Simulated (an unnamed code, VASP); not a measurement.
# TiRe (TiRe in the B2 ordering): VASP beside the unnamed code

Aim: how closely do two programs agree when they are given the same cell, functional and k mesh? The cell is generated by rule, not measured, and may not be a known phase. The cell is taken from a series of runs on this material, whose earlier steps may have relaxed, scaled, displaced or heated it; both programs get it as it stands.

Main program and level: unnamed code; plane waves, with VASP 6.6.1 beside it; PBEsol.

The structure was built from a prototype and need not be the compound's stable phase.

**1. The structure**

Symmetry: Pm-3m, No. 221, cubic system. Conventional cell: a = 3.187 Å, b = 3.187 Å, c = 3.187 Å, α = 90.00°, β = 90.00°, γ = 90.00°. Nearest to Re lie 8 Ti at 2.76 Å. Nearest to Ti lie 8 Re at 2.76 Å. Farther neighbours are not listed.

As a file:

```xyz
2
Lattice="3.1865 0.0000 0.0000 0.0000 3.1865 0.0000 0.0000 0.0000 3.1865" Properties=species:S:1:pos:R:3 pbc="T T T"
Re    0.0000    0.0000    0.0000
Ti    1.5933    1.5933    1.5933
```

**2. VASP: relaxation of cell and atoms, PBEsol**

The relaxed volume is the usual yardstick between codes: in a stiff, nearly cubic crystal its relative difference is about their pressure difference at one cell divided by the bulk modulus.

Lines of VASP's logs that name or quote its potential files are left out.

INCAR

```
SYSTEM = TiRe
PREC = Accurate ; ENCUT = 600
EDIFF = 1E-6 ; ISMEAR = 0
SIGMA = 0.1 ; LREAL = .False.
LASPH = .True. ; NELM = 60
ALGO = Normal ; ISIF = 3
LWAVE = .False. ; LCHARG = .False.
GGA = PS ; IBRION = 2
NSW = 100 ; EDIFFG = -0.05
```

POSCAR

```
TiRe
1.0
    3.1865200000      0.0000000000      0.0000000000
    0.0000000000      3.1865200000      0.0000000000
    0.0000000000      0.0000000000      3.1865200000
Re Ti
1 1
Direct
    0.0000000000      0.0000000000      0.0000000000
    0.5000000000      0.5000000000      0.5000000000
```

KPOINTS

```
Automatic mesh
0
Gamma
  6 6 6
  0 0 0
```

The projector-augmented-wave data sets are Re and Ti_sv (PBE family, release 64).

Started as:

```sh
$ mpirun -np 1 vasp_std > vasp.out
```

Numbers of over 12 decimals in the logs are rounded to 6 here.

What it wrote:

```text
[banner, memory and clock lines left out]
POSCAR found type information on POSCAR ReTi
 POSCAR found :  2 types and       2 ions
|                                                                             |
|                                                                             |
|     You enforced a specific xc type in the INCAR file but a different       |
|     [... a line on the potential file left out ...]
|     I HOPE YOU KNOW WHAT YOU ARE DOING!                                     |
|                                                                             |

 LDA part: xc-table for (Slater+PW92), standard interpolation
 POSCAR, INCAR and KPOINTS ok, starting setup
 FFT: planning ... GRIDC
 FFT: planning ... GRID_SOFT
 FFT: planning ... GRID
 WAVECAR not read
 entering main loop
N       E                     dE             d eps       ncg     rms          rms(c)
DAV:   1     0.135379814882E+03    0.13538E+03   -0.10914E+04   790   0.192E+03
DAV:   2    -0.124458149847E+02   -0.14783E+03   -0.14506E+03   874   0.630E+02
DAV:   3    -0.224781098445E+02   -0.10032E+02   -0.96344E+01   825   0.114E+02
DAV:   4    -0.244455934720E+02   -0.19675E+01   -0.18924E+01   850   0.322E+01
DAV:   5    -0.245378052981E+02   -0.92212E-01   -0.91773E-01   694   0.806E+00    0.247E+01
DAV:   6    -0.230783689613E+02    0.14594E+01   -0.13234E+01   985   0.403E+01    0.129E+01
DAV:   7    -0.227690485498E+02    0.30932E+00   -0.10074E+01  1011   0.443E+01    0.448E+00
DAV:   8    -0.223524047239E+02    0.41664E+00   -0.21028E+00   959   0.158E+01    0.118E+00
DAV:   9    -0.223532240723E+02   -0.81935E-03   -0.10352E-01   960   0.415E+00    0.962E-01
DAV:  10    -0.223501817617E+02    0.30423E-02   -0.28185E-02   950   0.191E+00    0.146E-01
DAV:  11    -0.223503898219E+02   -0.20806E-03   -0.18526E-03   970   0.499E-01    0.119E-01
DAV:  12    -0.223502534742E+02    0.13635E-03   -0.69061E-04   976   0.253E-01    0.980E-03
DAV:  13    -0.223502562307E+02   -0.27565E-05   -0.29864E-05   777   0.436E-02    0.647E-03
DAV:  14    -0.223502568052E+02   -0.57447E-06   -0.22268E-06   480   0.309E-02
   1 F= -.22350257E+02 E0= -.22346495E+02  d E =-.223503E+02
[...]
2 F= -.21346417E+02 E0= -.21344712E+02  d E =0.100384E+01
[...]
3 F= -.22564758E+02 E0= -.22563239E+02  d E =-.214501E+00
       N       E                     dE             d eps       ncg     rms          rms(c)
DAV:   1    -0.225744067430E+02   -0.96490E-02   -0.25836E-01   751   0.175E+01    0.115E+00
DAV:   2    -0.225696078260E+02    0.47989E-02   -0.77061E-02   979   0.357E+00    0.689E-01
DAV:   3    -0.225662871866E+02    0.33206E-02   -0.35703E-02   964   0.278E+00    0.212E-01
DAV:   4    -0.225657863983E+02    0.50079E-03   -0.43083E-03   866   0.726E-01    0.973E-02
DAV:   5    -0.225659641995E+02   -0.17780E-03   -0.39484E-04   722   0.175E-01    0.333E-02
DAV:   6    -0.225660565944E+02   -0.92395E-04   -0.28961E-04   825   0.124E-01    0.323E-02
DAV:   7    -0.225660337690E+02    0.22825E-04   -0.25637E-05   628   0.619E-02    0.490E-02
DAV:   8    -0.225660750685E+02   -0.41300E-04   -0.49872E-05   682   0.979E-02    0.148E-02
DAV:   9    -0.225660797676E+02   -0.46991E-05   -0.24352E-05   815   0.443E-02    0.660E-03
DAV:  10    -0.225660795688E+02    0.19889E-06   -0.45239E-07   335   0.896E-03
   4 F= -.22566080E+02 E0= -.22564653E+02  d E =-.215823E+00
[... lines that VASP prints between these steps are left out, but for these:]
 ZBRENT: interpolating
 reached required accuracy - stopping structural energy minimisation
```

Hardware: 1 MPI rank of an x86-64 processor (model not recorded), shared host.

From OUTCAR (step 2):

```text
 ion  position               nearest neighbor table
   1  0.000  0.000  0.000-   2 2.76   2 2.76   2 2.76   2 2.76   2 2.76   2 2.76   2 2.76   2 2.76

   2  0.500  0.500  0.500-   1 2.76   1 2.76   1 2.76   1 2.76   1 2.76   1 2.76   1 2.76   1 2.76

----------------------------------------------------------------------------------------

  volume of cell :      32.3556

  direct lattice vectors                    reciprocal lattice vectors
     3.186520000  0.000000000  0.000000000     0.313821975  0.000000000  0.000000000
     0.000000000  3.186520000  0.000000000     0.000000000  0.313821975  0.000000000
     0.000000000  0.000000000  3.186520000     0.000000000  0.000000000  0.313821975

 Following reciprocal coordinates:
            Coordinates               Weight
  0.000000  0.000000  0.000000      1.000000
  0.166667  0.000000  0.000000      6.000000
  0.333333  0.000000  0.000000      6.000000
  0.500000  0.000000  0.000000      3.000000
  0.166667  0.166667  0.000000     12.000000
  0.333333  0.166667  0.000000     24.000000
  0.500000  0.166667  0.000000     12.000000
  0.333333  0.333333  0.000000     12.000000
  0.500000  0.333333  0.000000     12.000000
  0.500000  0.500000  0.000000      3.000000
  0.166667  0.166667  0.166667      8.000000
  0.333333  0.166667  0.166667     24.000000
  0.500000  0.166667  0.166667     12.000000
  0.333333  0.333333  0.166667     24.000000
  0.500000  0.333333  0.166667     24.000000
  0.500000  0.500000  0.166667      6.000000
  0.333333  0.333333  0.333333      8.000000
  0.500000  0.333333  0.333333     12.000000
  0.500000  0.500000  0.333333      6.000000
  0.500000  0.500000  0.500000      1.000000
   k-points           NKPTS =     20   k-points in BZ     NKDIM =     20   number of bands    NBANDS=     13
   number of dos      NEDOS =    301   number of ions     NIONS =      2
   total plane-waves  NPLWV =  21952
   dimension x,y,z NGX =    28 NGY =   28 NGZ =   28
   dimension x,y,z NGXF=    56 NGYF=   56 NGZF=   56
[...]
2     -23.8387      2.00000
      3     -23.7063      2.00000
      4     -23.6481      2.00000
      5       3.0739      2.00000
      6       5.1925      2.00000
      7       5.8587      2.00000
      8       7.4632      2.00000
      9       7.6357      2.00000
     10       8.7188      0.00026
     11      10.0421      0.00000
     12      10.3585      0.00000
     13      10.8921      0.00000

 k-point     7 :       0.5000    0.1667    0.0000
  band No.  band energies     occupation
      1     -47.3544      2.00000
      2     -23.8977      2.00000
      3     -23.7026      2.00000
      4     -23.6458      2.00000
      5       3.9840      2.00000
      6       5.2895      2.00000
      7       6.2073      2.00000
      8       7.5165      2.00000
      9       7.7343      2.00000
     10       8.0751      2.00000
     11       9.8044      0.00000
     12      10.2027      0.00000
     13      11.9155      0.00000

 k-point     8 :       0.3333    0.3333    0.0000
  band No.  band energies     occupation
      1     -47.3511      2.00000
      2     -23.8241      2.00000
      3     -23.8029      2.00000
      4     -23.6374      2.00000
      5       3.6190      2.00000
      6       4.7440      2.00000
      7       6.7718      2.00000
      8       7.3339      2.00000
      9       7.4312      2.00000
     10       7.9061      2.00000
     11      10.2207      0.00000
     12      11.2025      0.00000
     13      11.7028      0.00000

 k-point     9 :       0.5000    0.3333    0.0000
  band No.  band energies     occupation
      1     -47.3463      2.00000
      2     -23.8660      2.00000
      3     -23.8014      2.00000
      4     -23.6321      2.00000
      5       3.8834      2.00000
      6       4.3397      2.00000
      7       6.6633      2.00000
      8       6.7891      2.00000
      9       7.9923      2.00000
     10       8.9851      0.00000
     11      10.7573      0.00000
     12      11.1167      0.00000
     13      12.4075      0.00000

------------------------ aborting loop because EDIFF is reached ----------------------------------------

  FORCE on cell =-STRESS in cart. coord.  units (eV):
  Direction    XX          YY          ZZ          XY          YZ          ZX
  --------------------------------------------------------------------------------------
  augment    66.46108    66.46108    66.46108     0.00000     0.00000     0.00000
  -------------------------------------------------------------------------------------
  Total       -0.0562087     -0.0562087     -0.0562087      0.0000000     -0.0000000      0.0000000
  in kB       -3.0751037     -3.0751037     -3.0751037      0.0000000     -0.0000000      0.0000000
  external PRESSURE =      -3.0751037 kB  Pullay stress =       0.0000000 kB

 VOLUME and BASIS-vectors are now :
 -----------------------------------------------------------------------------
  energy-cutoff  :      600.00
  volume of cell :       29.29
      direct lattice vectors                 reciprocal lattice vectors
     3.082369192  0.000000000  0.000000000     0.324425770  0.000000000  0.000000000
    -0.000000000  3.082369192  0.000000000    -0.000000000  0.324425770  0.000000000
    -0.000000000 -0.000000000  3.082369192    -0.000000000 -0.000000000  0.324425770

 POSITION                                       TOTAL-FORCE (eV/Angst)
 -----------------------------------------------------------------------------------
      0.00000      0.00000      0.00000         0.000000      0.000000      0.000000
      1.54118      1.54118      1.54118        -0.000000     -0.000000      0.000000
 -----------------------------------------------------------------------------------
    total drift:                                0.000000      0.000000      0.000000

  FREE ENERGIE OF THE ION-ELECTRON SYSTEM (eV)
  ---------------------------------------------------
  free  energy   TOTEN  =       -22.5660795688 eV

  energy  without entropy=      -22.5632265026  energy(sigma->0) =      -22.56465304

 reached required accuracy - stopping structural energy minimisation

[... 11 further parts left out ...]
```

**3. The unnamed code: relaxation of cell and atoms, PBEsol**

The unnamed code runs on its default PAW (the set named soft_2) files.

The same cell, functional, mesh and smearing now go to the unnamed code, which takes its cutoff from its data sets.

input.yaml

```yaml
crystal:
  lattice:
    - [3.18652, 0.0, 0.0]
    - [0.0, 3.18652, 0.0]
    - [0.0, 0.0, 3.18652]
  atoms:
    - { symbol: Re, position: [0.0, 0.0, 0.0] }
    - { symbol: Ti, position: [0.5, 0.5, 0.5] }
kpoints:
  mp_grid: { grid: [6, 6, 6] }
hamiltonian:
  xc: pbesol
scf:
  occupations: { method: gaussian, width: 0.1 }
output:
  forces: true
  stress: true
  eigenvalues: true
relax:
  adjacent_minimum: "off"
  f_tol: 0.05
  max_steps: 80
  cell: { stress_tol: 0.5 }
```

Started as:

```sh
$ dft run input.yaml --threads 4 --pin off --max-ram 8192MiB --backend cpu --events-out ev --progress --plain --runs-dir out
```

What it wrote:

```text
The last accepted step is kept in <dir> (removed where the run ends without a failure and the disk answers)
Engine: dft, x86_64-unknown-linux-gnu
Pseudopotentials: kind: paw
Pseudopotential: Re, paw, valence charge 15, recommended cutoff 420 eV (normal), Re.paw
Pseudopotential: Ti, paw, valence charge 12, recommended cutoff 420 eV (normal), Ti.paw
Functional definition: PBEsol
  exchange = pbesol_x
  correlation = pbesol_c
Crystal: 2 atoms, lattice volume = 32.356 Å³
Basis set: ecut = 420 eV, 619 PW (Γ), exchange–correlation on 48×48×48 points (8 copies of the dense FFT grid, shifted against one another)
Bands: 18, of which v1, the nominal top of the filled ones, is band 14 counted from 1 (13 counted from 0)
Symmetry: 48 space group operations
Space group: Pm-3m (ITA 221), of the structure as read, at distance tolerance 3.2e-5 Å
k-points: 20 of 216
Non-local potential: Re, projectors of the file, l = 0: 3, l = 1: 2, l = 2: 2, l = 3: 1
Non-local potential: Ti, projectors of the file, l = 0: 3, l = 1: 2, l = 2: 3, l = 3: 1
PAW form: soft (Blöchl's): semilocal exchange-correlation on the pseudo side does not see the compensation charge
PAW frozen core: Re, regenerated for the run's functional, and the local potential with it (the file was generated under x = pbe(κ = 0.804, μ = 0.219515), c = pbe(β = 0.066725))
PAW frozen core: Ti, regenerated for the run's functional, and the local potential with it (the file was generated under x = pbe(κ = 0.804, μ = 0.219515), c = pbe(β = 0.066725))
PAW one-centre angular grid: Re, 590 points (default); XC on 64 Gauss nodes
PAW one-centre angular grid: Ti, 590 points (default); XC on 64 Gauss nodes
Initial density: superposition of atomic densities (neutral atoms: chi_scale 0, normalization atom), corrected by the library's trained network
Initial wavefunctions: pseudopotential atomic-orbital guess
Functional: x = pbesol(κ = 0.804, μ = 0.123457), c = pbesol(β = 0.046)
SCF iter   1: F=—  HF=-13211.769989 eV  |F-HF|=—  |Δ(HF+E_count)|=         —  Δρ=9.62e-3  dr2=3.80e-2  ethr=1.77e-3  ⟨swp⟩=4.2  Hψ=1447  notcnv=0
preconditioner: auto → none  [metal: Δε(μ)=0.049 eV  Ē_g=4.525 eV  σ=0.100 eV  W_gap=0.27  n_scr=6 (ndim 8)  ℏωp=21.7 eV  f_vac=0.000  D(μ)=1.39/eV (n_scr^D=18)  sad-step TF]
SCF iter   2: F=—  HF=-13211.768481 eV  |F-HF|=—  |Δ(HF+E_count)|=   1.51e-3  Δρ=6.49e-3  dr2=2.02e-2  ethr=1.41e-4  ⟨swp⟩=1.0  Hψ=520  notcnv=0
SCF iter   3: F=—  HF=-13211.766518 eV  |F-HF|=—  |Δ(HF+E_count)|=   1.96e-3  Δρ=8.98e-4  dr2=1.91e-4  ethr=7.50e-5  ⟨swp⟩=1.8  Hψ=379  notcnv=0
SCF iter   4: F=—  HF=-13211.766463 eV  |F-HF|=—  |Δ(HF+E_count)|=   5.54e-5  Δρ=2.73e-4  dr2=1.77e-5  ethr=7.07e-7  ⟨swp⟩=2.0  Hψ=588  notcnv=0
SCF iter   5: F=—  HF=-13211.766445 eV  |F-HF|=—  |Δ(HF+E_count)|=   1.74e-5  Δρ=8.39e-5  dr2=1.54e-6  ethr=6.56e-8  ⟨swp⟩=2.2  Hψ=478  notcnv=0
SCF iter   6: F=-13211.766445 eV  HF=-13211.766445 eV  |F-HF|=4.04e-8  |Δ(HF+E_count)|=   4.73e-7  Δρ=1.34e-5  dr2=4.81e-8  ethr=3.70e-10  ⟨swp⟩=3.3  Hψ=1406  notcnv=0
SCF 1 converged in 6 iterations: F = -13211.766445 eV  dr2 = 4.81e-8
  greatest PAW one-centre occupation: 0.999 electrons in one spin orbital (limit 2), on the Re atom at site 0 (counted from 0), in its partial waves of l = 0
relax step   1: F+E_penalty+E_count = -13211.76644464 eV  Δ(F+E_penalty+E_count) = +0.000e0 eV  max|allowed force component| = 2.288e-29 eV/Å  Δτ_max = 0.0000 Å  P = -20.114 GPa  Ω = 32.356 Å³  (6 SCF iters, dr2 threshold 1.00e-7 eV, accepted)
[...]
relax step   2: F+E_penalty+E_count = -13211.92363329 eV  Δ(F+E_penalty+E_count) = -1.572e-1 eV  max|allowed force component| = 1.709e-30 eV/Å  Δτ_max = 0.0000 Å  P = +13.713 GPa  Ω = 27.851 Å³  energy of the carried Pulay correction = +2.055e-3 eV  (6 SCF iters, dr2 threshold 2.00e-7 eV, accepted)
[...]
relax step   3: F+E_penalty+E_count = -13211.97887047 eV  Δ(F+E_penalty+E_count) = -5.524e-2 eV  max|allowed force component| = 2.367e-30 eV/Å  Δτ_max = 0.0000 Å  P = -2.136 GPa  Ω = 29.516 Å³  energy of the carried Pulay correction = +1.260e-3 eV  (6 SCF iters, dr2 threshold 2.00e-7 eV, accepted)
[...]
relax step   4: F+E_penalty+E_count = -13211.98069057 eV  Δ(F+E_penalty+E_count) = -1.820e-3 eV  max|allowed force component| = 2.564e-30 eV/Å  Δτ_max = 0.0000 Å  P = -0.172 GPa  Ω = 29.280 Å³  energy of the carried Pulay correction = +1.370e-3 eV  (6 SCF iters, dr2 threshold 2.00e-7 eV, accepted)
[...]
relax step   5: F+E_penalty+E_count = -13211.97932516 eV  Δ(F+E_penalty+E_count) = +1.365e-3 eV  max|allowed force component| = 1.012e-29 eV/Å  Δτ_max = 0.0000 Å  P = -0.165 GPa  Ω = 29.280 Å³  stress off target by 1.65e-1 GPa  SCF on the basis re-selected at this cell (its energy is not comparable with the rows above)  (6 SCF iters)
basis re-selected at this cell: Δ(F+E_penalty+E_count) = +1.365e-3 eV, ΔP = +0.007 GPa vs the last step (what re-selecting the basis moved, of the pressure what is left beyond the Pulay correction that the steps carried, after the strain that the cell walked since its last selection, with what the two solves' SCF thresholds leave and, on support functions, any second-order correction that the steps lacked; it is no m [...]
SCF converged after 6 iterations
Free energy (F): -13211.979325 eV
Harris-Foulkes:  -13211.979325 eV  (|F-HF|=5.46e-12)
Internal energy: -13211.976472 eV  (E = F + TS)
E sigma→0 (E₀):  -13211.977899 eV
Entropy (-TS):   -0.002853 eV (-1.426 meV/atom)
Fermi energy:    19.556006 eV
--- Per-component energies (eV) ---
  E_band       = -207.006196
  E_kinetic    = 816.795203
  E_local      = -1493.190313  (includes V_loc(G=0)·N_el)
  E_nonlocal   = 60.946780
  E_hartree    = 576.188758
  E_xc         = -499.167564
  E_vxc        = -427.297096  (∫ρ·V_xc dr)
  E_paw        = -9553.894378  (= ΣΔE_a)
  E_vpaw       = -316.638322  (= ΣTr[D̂ρ^β])
  E_aug_tail   = 0.000037  (compensation charges beyond the density's cutoff)
  E_ewald      = -3120.027642
  E_core_change = 0.372646  (= ΣΔE_core)
  E_smearing   = -0.002853  (= −TS)
  E_closure    = 0.000000  (closes the sum)
  Σ components = -13211.979325   (vs F -13211.979325, Δ=0.00e0)
--- Forces (eV/Å), atoms counted from 1 ---
  atom   1  Re     0.00000000    -0.00000000     0.00000000
  atom   2  Ti    -0.00000000     0.00000000    -0.00000000
  max |Σ_I F_I| component: 1.97e-29 eV/Å
--- Stress (GPa, compression-positive) ---
       -0.165223      -0.000000      -0.000000
       -0.000000      -0.165223      -0.000000
       -0.000000      -0.000000      -0.165223
  P = ⅓ Tr σ = -0.1652 GPa (-1.652 kbar)
--- Band table (eV; the first three rows and the last of 20) ---
  k-point 0: bands = [... 10 lower, 15.1170, 19.4696, 19.4696, 19.4696, 22.5033, 22.5033, 24.4900, 24.4900]
  k-point 1: bands = [... 10 lower, 15.5810, 19.3748, 19.3748, 19.7208, 21.8351, 22.7379, 23.2477, 23.2477]
  k-point 2: bands = [... 10 lower, 16.5331, 19.2595, 19.2595, 20.3369, 20.4151, 21.6498, 21.6498, 23.0895]
  k-point 19: bands = [... 10 lower, 16.9078, 18.8103, 18.8103, 18.8103, 22.7516, 22.7516, 23.4099, 23.4099]
--- Relaxed structure (4 steps of the walk, 4 accepted, 1 SCFs on fresh bases) ---
  F+E_penalty+E_count = -13211.97932516 eV   max|allowed force component| = 1.012e-29 eV/Å   (the final SCF, on the basis selected at the relaxed cell)
  cell:  # Å, volume = 29.2804 Å³
    - [3.082188, 0, 0]
    - [0, 3.082188, 0]
    - [0, 0, 3.082188]
  atoms:
    - { symbol: Re, position: [0, 0, 0] }
    - { symbol: Ti, position: [0.5, 0.5, 0.5] }
```

Run time: 1.6 s. Hardware: 4 threads of Intel Xeon Platinum 8488C (Sapphire Rapids), shared host; peak memory 0.37 GiB.

**4. Side by side**

Known differences besides the potentials themselves: the data sets hold 27 valence electrons in the unnamed code (on its default PAW (the set named soft_2) files) and 19 in VASP; the cutoff is 420 eV in the unnamed code and 600 eV in VASP; the unnamed code makes its cores anew for this functional, VASP keeps those of its PBE data sets; the unnamed code adds a Pulay correction to the stress that steers its cell, VASP none. Total energies have different zeros and are not compared.

Compared:

```tsv
quantity	unnamed code	VASP	difference
volume (Å³)	29.28	29.29	-0.02 %
edge a after relaxation, in the typed setting (Å)	3.082	3.082	-0.01 %
```

**5. Results**

| Property | Result |
| --- | --- |
| difference in volume (relaxation of cell and atoms, PBEsol) | -0.018 % |

In words: The difference in volume is -0.018 % (relaxation of cell and atoms, PBEsol), within the 1.2 % picked in this series as the mark of a large difference, as far as the stopping tolerances let one tell. The data sets hold unlike numbers of valence electrons (27 in the unnamed code and 19 in VASP), so part of the differences may come from the potentials. How closely two codes agree says nothing of how well the functional describes the real material.

[Lines on the potential files, build, host, timing and source positions are cut from VASP's logs without a mark.]

[Logs are printed without paths, hosts, clocks, repeated set-up lines and the standing remarks that a program may print on its own settings, such as how far it seeks lower states.]

[Hosts, paths, dates, database ids (printed as entryN), source tags and the programs' standing remarks are cut or masked in the printed files.]

[VASP runs that did not converge can be left out without a line of their own.]
